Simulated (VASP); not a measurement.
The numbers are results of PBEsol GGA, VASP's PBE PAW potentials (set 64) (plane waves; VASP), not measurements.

Input for VASP

### POSCAR
```
BN
1
    0.0000000000     1.8485350000     1.8485350000
    1.8485350000     0.0000000000     1.8485350000
    1.8485350000     1.8485350000     0.0000000000
B N
1 1
Direct
  0.0000000000   0.0000000000   0.0000000000
  0.7500000000   0.7500000000   0.7500000000
```

**INCAR**
```
LCHARG=.FALSE.
ALGO=Normal
ISMEAR=0   # Gaussian
SYSTEM=BN
LREAL=.FALSE.
ENCUT=400
EDIFF=1E-6   # SCF stop (eV)
LASPH=.TRUE.   # aspherical one-centre terms
NELM=100   # most electronic steps
ISIF=2
LWAVE=.FALSE.
GGA=PS   # PBEsol
SIGMA=0.01   # width (eV)
PREC=Accurate
```

### KPOINTS
```
K-points
0
gamma
  8 8 8
0 0 0
```

POTCAR, in this order: B N (PBE.64 set). Program: vasp_std.

Output of the run:

### OSZICAR
```
       N       E                     dE             d eps       ncg     rms          rms(c)
DAV:   1    -0.233312769356E+01   -0.23331E+01   -0.44959E+03   528   0.801E+02
DAV:   2    -0.190271599192E+02   -0.16694E+02   -0.15882E+02   624   0.118E+02
DAV:   3    -0.191111264989E+02   -0.83967E-01   -0.83967E-01   568   0.108E+01
DAV:   4    -0.191111885791E+02   -0.62080E-04   -0.62080E-04   608   0.246E-01
DAV:   5    -0.191111886068E+02   -0.27755E-07   -0.27755E-07   544   0.407E-03    0.618E+00
DAV:   6    -0.183589588140E+02    0.75223E+00   -0.31380E+00   512   0.120E+01    0.313E+00
DAV:   7    -0.182937008179E+02    0.65258E-01   -0.65872E-02   584   0.246E+00    0.184E+00
DAV:   8    -0.182748761147E+02    0.18825E-01   -0.36961E-02   496   0.157E+00    0.141E-01
DAV:   9    -0.182748534034E+02    0.22711E-04   -0.50502E-04   480   0.205E-01    0.686E-02
DAV:  10    -0.182748775936E+02   -0.24190E-04   -0.76314E-05   640   0.854E-02    0.128E-02
DAV:  11    -0.182748796282E+02   -0.20347E-05   -0.57236E-06   544   0.194E-02    0.695E-03
DAV:  12    -0.182748795574E+02    0.70805E-07   -0.15204E-06   232   0.882E-03
   1 F= -.18274880E+02 E0= -.18274880E+02  d E =-.133296E-26
```

**OUTCAR**
```
------------------------ aborting loop because EDIFF is reached ----------------------------------------
  FORCE on cell =-STRESS in cart. coord.  units (eV):
  Direction    XX          YY          ZZ          XY          YZ          ZX
  --------------------------------------------------------------------------------------
  Total       -2.4224186     -2.4224186     -2.4224186      0.0000000      0.0000000     -0.0000000
  in kB     -307.2180567   -307.2180567   -307.2180567      0.0000000      0.0000000     -0.0000000
  external PRESSURE =    -307.2180567 kB  Pullay stress =       0.0000000 kB
  volume of cell :       12.63
      direct lattice vectors                 reciprocal lattice vectors
     0.000000000  1.848535000  1.848535000    -0.270484465  0.270484465  0.270484465
     1.848535000  0.000000000  1.848535000     0.270484465 -0.270484465  0.270484465
     1.848535000  1.848535000  0.000000000     0.270484465  0.270484465 -0.270484465
  FREE ENERGIE OF THE ION-ELECTRON SYSTEM (eV)
  ---------------------------------------------------
  free  energy   TOTEN  =       -18.2748795574 eV

  energy  without entropy=      -18.2748795574  energy(sigma->0) =      -18.27487956
```
(Selected blocks of OUTCAR.)

OUTCAR:
```
 val. band max:        6.5522953770   @ k =   0.0000   0.0000   0.0000

 cond. band min:      10.7608789529   @ k =   0.5000   0.5000   0.0000


 Fermi energy:         6.6241041777

 k-point     1 :       0.0000    0.0000    0.0000
  band No.  band energies     occupation
      1     -12.9535      2.00000
      2       6.5523      2.00000
      3       6.5523      2.00000
      4       6.5523      2.00000
      5      15.0051      0.00000
      6      15.0051      0.00000
      7      15.0051      0.00000
      8      15.7527      0.00000

 k-point     2 :       0.1250    0.0000    0.0000
  band No.  band energies     occupation
      1     -12.5926      2.00000
      2       4.7566      2.00000
      3       6.2085      2.00000
      4       6.2085      2.00000
      5      15.1496      0.00000
      6      15.5419      0.00000
      7      15.5419      0.00000
      8      17.1042      0.00000

 k-point     3 :       0.2500    0.0000    0.0000
  band No.  band energies     occupation
      1     -11.5498      2.00000
      2       1.3001      2.00000
      3       5.5044      2.00000
      4       5.5044      2.00000
      5      15.4339      0.00000
      6      16.4396      0.00000
      7      16.4396      0.00000
      8      19.2035      0.00000

 k-point     4 :       0.3750    0.0000    0.0000
  band No.  band energies     occupation
      1     -10.0239      2.00000
      2      -1.9779      2.00000
      3       4.9402      2.00000
      4       4.9402      2.00000
      5      15.6918      0.00000
      6      16.8029      0.00000
      7      16.8029      0.00000
      8      20.5531      0.00000

 k-point     5 :       0.5000    0.0000    0.0000
  band No.  band energies     occupation
      1      -9.0010      2.00000
      2      -3.6210      2.00000
      3       4.7384      2.00000
      4       4.7384      2.00000
      5      15.7898      0.00000
      6      16.8201      0.00000
      7      16.8201      0.00000
...
```

At this cut-off the stress carries a Pulay error, which pulls relaxed volumes low.

The structure is zinc-blende (cubic) BN from a computed database, with the cell stretched evenly beyond its equilibrium volume and held fixed. The large negative pressure comes mostly from this stretch, not from the Pulay error, and the gap is that of the stretched crystal.
